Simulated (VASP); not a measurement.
# LuSe (Fm-3m) in VASP: a series of runs

The runs below take LuSe through electric field gradients, with PBEsol.

Everything below comes from runs of VASP 6.6.1. Logs are shortened: lines on timing, memory, paths and dates and some standing lists are left out, and cuts for length are marked.

### 1 The cell of the first run

Symmetry: Fm-3m, No. 225, cubic system. The conventional cell has a = 4.122 Å, b = 4.122 Å, c = 4.122 Å, α = 90.00°, β = 90.00°, γ = 90.00°. Lu (site symmetry m-3m) has 6 Se at 2.06 Å within 2.7 Å. Within 2.7 Å of Se (site symmetry m-3m) lie 6 Lu at 2.06 Å.

### 2 Electric field gradients, PBEsol (volume scaled by 0.4)

Input file INCAR:

```
ALGO     = Normal         # electronic algorithm
EDIFF    = 1E-8           # SCF threshold, eV
ENCUT    = 520            # plane-wave cutoff, eV
GGA      = PS             # functional
ISIF     = 2              # what is computed and relaxed
ISMEAR   = -1             # smearing method
LASPH    = T              # aspherical terms in the spheres
LCHARG   = F              # write CHGCAR
LEFG     = T            
LREAL    = F              # projectors in reciprocal space
LWAVE    = F              # write WAVECAR
NBANDS   = 22             # bands
NELM     = 60             # most SCF steps
PREC     = Accurate       # precision mode
SIGMA    = 0.05           # smearing width, eV
```

Input file KPOINTS:

```
k-points
0
Gamma
  11 11 11
```

Input file POSCAR:

```
LuSe
1.0
    0.0000000000      2.0610457890      2.0610457890
    2.0610457890      0.0000000000      2.0610457890
    2.0610457890      2.0610457890      0.0000000000
Lu Se
1 1
Direct
    0.0000000000      0.0000000000      0.0000000000
    0.5000000000      0.5000000000      0.5000000000
```

Potentials or basis: VASP PAW PBE potentials, release 64 (Lu, Se).

Command:

```sh
$ cat potpaw_PBE.64/Lu/POTCAR potpaw_PBE.64/Se/POTCAR > POTCAR
$ mpirun -np 1 vasp_std > vasp.out
```

OUTCAR:

```text
EDIFF = 1E-8
   ENCUT = 520
   GGA = PS
   ISIF = 2
   ISMEAR = -1
   LASPH = T
   LREAL = F
   NELM = 60
   PREC = Accurate

 ion  position               nearest neighbor table
   1  0.000  0.000  0.000-   2 2.06   2 2.06   2 2.06   2 2.06   2 2.06   2 2.06
   2  0.500  0.500  0.500-   1 2.06   1 2.06   1 2.06   1 2.06   1 2.06   1 2.06

  LATTYP: Found a face centered cubic cell.
 ALAT       =     4.1220915780

  Lattice vectors:

 A1 = (   0.0000000000,   2.0610457890,   2.0610457890)
 A2 = (   2.0610457890,   0.0000000000,   2.0610457890)
 A3 = (   2.0610457890,   2.0610457890,   0.0000000000)

Analysis of symmetry for initial positions (statically):
=====================================================================
 Subroutine PRICEL returns:
 Original cell was already a primitive cell.

 Routine SETGRP: Setting up the symmetry group for a
 face centered cubic supercell.

 Subroutine GETGRP returns: Found 48 space group operations
 (whereof 48 operations were pure point group operations)
 out of a pool of 48 trial point group operations.

The static configuration has the point symmetry O_h .

Analysis of symmetry for dynamics (positions and initial velocities):
=====================================================================
 Subroutine PRICEL returns:
 Original cell was already a primitive cell.

 Routine SETGRP: Setting up the symmetry group for a
 face centered cubic supercell.

 Subroutine GETGRP returns: Found 48 space group operations
 (whereof 48 operations were pure point group operations)
 out of a pool of 48 trial point group operations.

The dynamic configuration has the point symmetry O_h .

 Subroutine INISYM returns: Found 48 space group operations
 (whereof 48 operations are pure point group operations),
 and found     1 'primitive' translations

----------------------------------------------------------------------------------------

                                     Primitive cell

  volume of cell :      17.5103

  direct lattice vectors                    reciprocal lattice vectors
     0.000000000  2.061045789  2.061045789    -0.242595290  0.242595290  0.242595290
     2.061045789  0.000000000  2.061045789     0.242595290 -0.242595290  0.242595290
     2.061045789  2.061045789  0.000000000     0.242595290  0.242595290 -0.242595290

  length of vectors
     2.914758907  2.914758907  2.914758907     0.420187367  0.420187367  0.420187367

  position of ions in fractional coordinates (direct lattice)
     0.000000000  0.000000000  0.000000000
     0.500000000  0.500000000  0.500000000

  ion indices of the primitive-cell ions
   primitive index   ion index
                 1           1
                 2           2

----------------------------------------------------------------------------------------

 KPOINTS: k-points

Automatic generation of k-mesh.
 Grid dimensions read from file:
 generate k-points for:   11   11   11

 Generating k-lattice:

  Cartesian coordinates                     Fractional coordinates (reciprocal lattice)
    -0.022054117  0.022054117  0.022054117     0.090909091  0.000000000  0.000000000
     0.022054117 -0.022054117  0.022054117     0.000000000  0.090909091  0.000000000
     0.022054117  0.022054117 -0.022054117     0.000000000  0.000000000  0.090909091

  Length of vectors
     0.038198852  0.038198852  0.038198852

  Shift w.r.t. Gamma in fractional coordinates (k-lattice)
     0.000000000  0.000000000  0.000000000

 Subroutine IBZKPT returns following result:
 ===========================================

 Found     56 irreducible k-points:

 Following reciprocal coordinates:
            Coordinates               Weight
  0.000000  0.000000  0.000000      1.000000
  0.090909  0.000000  0.000000      8.000000
  0.181818  0.000000  0.000000      8.000000
  0.272727  0.000000  0.000000      8.000000
  0.363636  0.000000  0.000000      8.000000
  0.454545  0.000000  0.000000      8.000000
[... 16 lines left out ...]
 -0.272727  0.181818  0.000000     24.000000
 -0.181818  0.181818  0.000000     12.000000
 [... further k-points ...]
   k-points           NKPTS =     56   k-points in BZ     NKDIM =     56   number of bands    NBANDS=     22
   number of dos      NEDOS =    301   number of ions     NIONS =      2
   total plane-waves  NPLWV =  13824
   dimension x,y,z NGX =    24 NGY =   24 NGZ =   24
   dimension x,y,z NGXF=    48 NGYF=   48 NGZF=   48
   ions per type =               1   1
   NGX,Y,Z   is equivalent  to a cutoff of  13.69, 13.69, 13.69 a.u.
   NGXF,Y,Z  is equivalent  to a cutoff of  27.38, 27.38, 27.38 a.u.
 SYSTEM =  unknown system
   PREC   = accura    normal or accurate (medium, high low for compatibility)
   ISTART =      0    job   : 0-new  1-cont  2-samecut
   ICHARG =      2    charge: 1-file 2-atom 10-const
   ISPIN  =      1    spin polarized calculation?
   LNONCOLLINEAR =      F non collinear calculations
   LSORBIT =      F    spin-orbit coupling
   LASPH  =      T    aspherical Exc in radial PAW
   ENCUT  =  520.0 eV  38.22 Ry    6.18 a.u.   5.42  5.42  5.42*2*pi/ulx,y,z
   NELM   =     60;   NELMIN=  2; NELMDL= -5     # of ELM steps
   EDIFF  = 0.1E-07   stopping-criterion for ELM
   LREAL  =      F    real-space projection
   EDIFFG = 0.1E-06   stopping-criterion for IOM
   NSW    =      0    number of steps for IOM
   IBRION =     -1    ionic relax: 0-MD 1-quasi-New 2-CG
   NFREE  =      0    steps in history (QN), initial steepest desc. (CG)
   ISIF   =      2    stress and relaxation
   ISYM   =      2    0-nonsym 1-usesym 2-fastsym
   POTIM  = 0.5000    time-step for ionic-motion
   TEBEG  =    0.0;   TEEND  =   0.0 temperature during run
   PSTRESS=    0.0 pullay stress
   NELECT =      31.0000    total number of electrons
   NUPDOWN=      -1.0000    fix difference up-down
   EMIN   =  10.00;   EMAX   =-10.00  energy-range for DOS
   EFERMI =   0.00;   METHOD = LEGACY
   ISMEAR =    -1;   SIGMA  =   0.05  broadening in eV -4-tet -1-fermi 0-gaus
   EFERMI_NEDOS =   21; number of points for ismear=-14 and -15
   IALGO  =     38    algorithm
   IMIX   =      4    mixing-type and parameters
     AMIX     =   0.40;   BMIX     =  1.00
     AMIX_MAG =   1.60;   BMIX_MAG =  1.00
  volume/ion in A,a.u.               =       8.76        59.08
  Fermi-wavevector in a.u.,A,eV,Ry     =   1.980452  3.742512 53.364662  3.922192
  Thomas-Fermi vector in A             =   3.000793
   LORBIT       =      0    0 simple, 1 ext, 2 COOP (PROOUT), +10 PAW based schemes
   GGA     = PS    functional components
   LHFCALC =     F    Hartree Fock is set to
   AEXX    =    0.0000 exact exchange contribution
   IVDW    =     0    specifies the selected vdW correction
   LEPSILON=     F    determine dielectric tensor
   LRPA    =     F    only Hartree local field effects (RPA)
 non-spin polarized calculation
  energy-cutoff  :      520.00
  volume of cell :       17.51
 maximum number of plane-waves:       495
 NGX is ok and might be reduce to    24
   NGX = 11   NGY = 11   NGZ = 11

 number of electron      31.0000005 magnetization

 Free energy of the ion-electron system (eV)
  ---------------------------------------------------
  ext. energy  EPLUGINS =         0.00000000
  ---------------------------------------------------
  free energy    TOTEN  =         7.88260720 eV

  energy without entropy =        7.88954300  energy(sigma->0) =        7.88607510

 E-fermi :  14.3361     XC(G=0): -16.6945

 val. band max:       14.2879115712   @ k =   0.1818   0.0909   0.0000
 cond. band min:      14.3514418044   @ k =   0.3636   0.0909   0.0000
 fundamental gap:      0.0635302332
 Fermi energy:        14.3361384429

 k-point     1 :       0.0000    0.0000    0.0000
  band No.  band energies     occupation
      1     -43.1872      2.00000
      2     -13.4518      2.00000
      3     -13.4518      2.00000
      4     -13.4518      2.00000
      5      -5.8583      2.00000
      6       6.8996      2.00000
[... 14 lines left out ...]
     21      21.3403      0.00000
     22      26.4784      0.00000

 k-point     2 :       0.0909    0.0000    0.0000
  band No.  band energies     occupation
      1     -43.1540      2.00000
      2     -13.9755      2.00000
      3     -13.4608      2.00000
      4     -13.4608      2.00000
      5      -5.1785      2.00000
      6       6.7878      2.00000
[... 14 lines left out ...]
     21      22.2628      0.00000
     22      27.2833      0.00000

 k-point     3 :       0.1818    0.0000    0.0000
  band No.  band energies     occupation
      1     -43.0641      2.00000
      2     -15.1054      2.00000
      3     -13.4840      2.00000
      4     -13.4840      2.00000
      5      -3.6052      2.00000
      6       6.3344      2.00000
[... 14 lines left out ...]
     21      24.8180      0.00000
     22      28.9968      0.00000

 k-point     4 :       0.2727    0.0000    0.0000
  band No.  band energies     occupation
      1     -42.9441      2.00000
      2     -16.2647      2.00000
      3     -13.5124      2.00000
      4     -13.5124      2.00000
      5      -1.7882      2.00000
      6       5.3698      2.00000
[... 14 lines left out ...]
     21      28.2580      0.00000
     22      28.6714      0.00000

 k-point     5 :       0.3636    0.0000    0.0000
  band No.  band energies     occupation
      1     -42.8313      2.00000
      2     -17.1555      2.00000
      3     -13.5364      2.00000
      4     -13.5364      2.00000
      5      -0.1079      2.00000
      6       4.1498      2.00000
[... 417 lines left out ...]
 k-point    22 :      -0.3636    0.1818    0.0000
  band No.  band energies     occupation
      1     -42.7168      2.00000
      2     -17.1150      2.00000
      3     -14.6519      2.00000
      4     -13.6696      2.00000
      5       0.4571      2.00000
      6       3.0153      2.00000
[... 14 lines left out ...]
     21      29.0731      0.00000
     22      29.5332      0.00000

 k-point    23 :      -0.2727    0.1818    0.0000
  band No.  band energies     occupation
      1     -42.7951      2.00000
      2     -16.6885      2.00000
      3     -14.6114      2.00000
      4     -13.4919      2.00000
      5       0.0791      2.00000
      6       3.3653      2.00000
[... 14 lines left out ...]
     21      30.7359      0.00000
     22      31.6213      0.00000

 k-point    24 :      -0.1818    0.1818    0.0000
  band No.  band energies     occupation
      1     -42.9013      2.00000
      2     -16.1160      2.00000
      3     -14.3234      2.00000
      4     -13.3821      2.00000
      5      -1.2184      2.00000
      6       4.4928      2.00000
[... 14 lines left out ...]
     21      27.7986      0.00000
     22      29.3077      0.00000

 [... further k-points ...]
[... 5 lines left out ...]
  --------------------------------------------------------------------------------------
  -------------------------------------------------------------------------------------
  Total       59.1161354     59.1161354     59.1161354      0.0000000     -0.0000000      0.0000000
  in kB     5409.0836925   5409.0836925   5409.0836925      0.0000000     -0.0000000      0.0000000
  external PRESSURE =    5409.0836925 kB  Pullay stress =       0.0000000 kB

 VOLUME and BASIS-vectors are now :
 -----------------------------------------------------------------------------
  energy-cutoff  :      520.00
  volume of cell :       17.51
      direct lattice vectors                 reciprocal lattice vectors
     0.000000000  2.061045789  2.061045789    -0.242595290  0.242595290  0.242595290
     2.061045789  0.000000000  2.061045789     0.242595290 -0.242595290  0.242595290
     2.061045789  2.061045789  0.000000000     0.242595290  0.242595290 -0.242595290

 POSITION                                       TOTAL-FORCE (eV/Angst)
 -----------------------------------------------------------------------------------
      0.00000      0.00000      0.00000         0.000000      0.000000     -0.000000
      2.06105      2.06105      2.06105         0.000000     -0.000000      0.000000
 -----------------------------------------------------------------------------------
    total drift:                                0.000000     -0.000000     -0.000000

  FREE ENERGIE OF THE ION-ELECTRON SYSTEM (eV)
  ---------------------------------------------------
  free  energy   TOTEN  =         7.8826071974 eV

  energy  without entropy=        7.8895430018  energy(sigma->0) =        7.88607510

 Electric field gradients (V/A^2)
---------------------------------------------------------------------
 ion       V_xx      V_yy      V_zz      V_xy      V_xz      V_yz
---------------------------------------------------------------------
   1      -0.000     0.000     0.000    -0.000    -0.000    -0.000
   2       0.000    -0.000     0.000     0.000     0.000     0.000
---------------------------------------------------------------------

 Electric field gradients after diagonalization (V/A^2)
 (convention: |V_zz| > |V_xx| > |V_yy|)
----------------------------------------------------------------------
 ion       V_xx      V_yy      V_zz     asymmetry (V_yy - V_xx)/ V_zz
----------------------------------------------------------------------
   1       0.000     0.000    -0.000       0.000
   2      -0.000    -0.000     0.000       0.000
----------------------------------------------------------------------

           NMR quadrupolar parameters

 Cq : quadrupolar parameter    Cq=e*Q*V_zz/h
 eta: asymmetry parameters     (V_yy - V_xx)/ V_zz
 Q  : nuclear electric quadrupole moment in mb (millibarn)
----------------------------------------------------------------------
 ion       Cq(MHz)       eta       Q (mb)
----------------------------------------------------------------------
   1      -0.000       0.000       1.000
   2       0.000       0.000       1.000
----------------------------------------------------------------------
```

It took 27 s on 1 thread of Intel Xeon 6975P-C, shared host; peak memory 0.17 GiB.

Results:

- Free energy: 7.8826 eV
- Pressure: 540.9 GPa

Caveat: the cell differs from its parent crystal (volume scaled by 0.4); without QUAD_EFG the Cq values of the log hold for a quadrupole moment of 1 mb, not for the nuclei; the PAW data sets were made with another functional, which shifts forces and pressure a little; spin-orbit coupling is left out, which moves the levels of the heavy elements.

### 3 Electric field gradients, PBEsol

This run uses another cell than the first one, of 21.89 Å³/atom, 2.500 times its volume.

Input file INCAR:

```
SYSTEM = LuSe
PREC = Accurate
ENCUT = 520
EDIFF = 1E-8
ISMEAR = -1
SIGMA = 0.05
LREAL = .False.
LASPH = .True.
NELM = 60
ALGO = Normal
ISIF = 2
LWAVE = .False.
LCHARG = .False.
GGA = PS
LEFG = .True.
NBANDS = 22
```

Input file KPOINTS:

```
regular mesh
0
Gamma
  11 11 11
  0 0 0
```

Input file POSCAR:

```
LuSe
1.0
    0.0000000000      2.7972694992      2.7972694992
    2.7972694992      0.0000000000      2.7972694992
    2.7972694992      2.7972694992      0.0000000000
Lu Se
1 1
Direct
    0.0000000000      0.0000000000      0.0000000000
    0.5000000000      0.5000000000      0.5000000000
```

Potentials or basis: VASP PAW PBE potentials, release 64 (Lu, Se).

Command:

```sh
$ cat potpaw_PBE.64/Lu/POTCAR potpaw_PBE.64/Se/POTCAR > POTCAR
$ mpirun -np 1 vasp_std > vasp.out
```

OUTCAR:

```text
SYSTEM = LuSe
   PREC = Accurate
   ENCUT = 520
   EDIFF = 1E-8
   ISMEAR = -1
   LREAL = .False.
   LASPH = .True.
   NELM = 60
   ISIF = 2
   GGA = PS

 ion  position               nearest neighbor table
   1  0.000  0.000  0.000-   2 2.80   2 2.80   2 2.80   2 2.80   2 2.80   2 2.80
   2  0.500  0.500  0.500-   1 2.80   1 2.80   1 2.80   1 2.80   1 2.80   1 2.80

  LATTYP: Found a face centered cubic cell.
 ALAT       =     5.5945389984

  Lattice vectors:

 A1 = (   0.0000000000,   2.7972694992,   2.7972694992)
[... 813 lines left out ...]
  ---------------------------------------------------
  free  energy   TOTEN  =       -12.0290122923 eV

  energy  without entropy=      -12.0199727522  energy(sigma->0) =      -12.02449252

 Electric field gradients (V/A^2)
---------------------------------------------------------------------
 ion       V_xx      V_yy      V_zz      V_xy      V_xz      V_yz
---------------------------------------------------------------------
   1       0.000    -0.000     0.000    -0.003    -0.003    -0.003
   2       0.000    -0.000    -0.000    -0.000    -0.000    -0.000
---------------------------------------------------------------------

 Electric field gradients after diagonalization (V/A^2)
 (convention: |V_zz| > |V_xx| > |V_yy|)
----------------------------------------------------------------------
 ion       V_xx      V_yy      V_zz     asymmetry (V_yy - V_xx)/ V_zz
----------------------------------------------------------------------
   1       0.003     0.003    -0.006       0.000
   2       0.000     0.000    -0.000       0.000
----------------------------------------------------------------------

           NMR quadrupolar parameters

 Cq : quadrupolar parameter    Cq=e*Q*V_zz/h
 eta: asymmetry parameters     (V_yy - V_xx)/ V_zz
 Q  : nuclear electric quadrupole moment in mb (millibarn)
----------------------------------------------------------------------
 ion       Cq(MHz)       eta       Q (mb)
----------------------------------------------------------------------
   1      -0.000       0.000       1.000
   2      -0.000       0.000       1.000
----------------------------------------------------------------------
```

Run time: 67 s. Hardware: 1 thread of Intel Xeon 6975P-C, shared host; peak memory 0.22 GiB.

What came out:

* Free energy: -12.0290 eV
* Pressure: -1.6 GPa

Levels at points of the mesh, in eV from the Fermi level:
```tsv
k point	band 13	band 14	band 15	band 16	band 17	band 18	band 19	band 20
(0.00, 0.00, 0.00)	-2.91	-2.91	-2.91	-0.20	-0.20	-0.20	0.21	0.70
```

Caveat: without QUAD_EFG the Cq values of the log hold for a quadrupole moment of 1 mb, not for the nuclei; the PAW data sets were made with another functional, which shifts forces and pressure a little; spin-orbit coupling is left out, which moves the levels of the heavy elements.
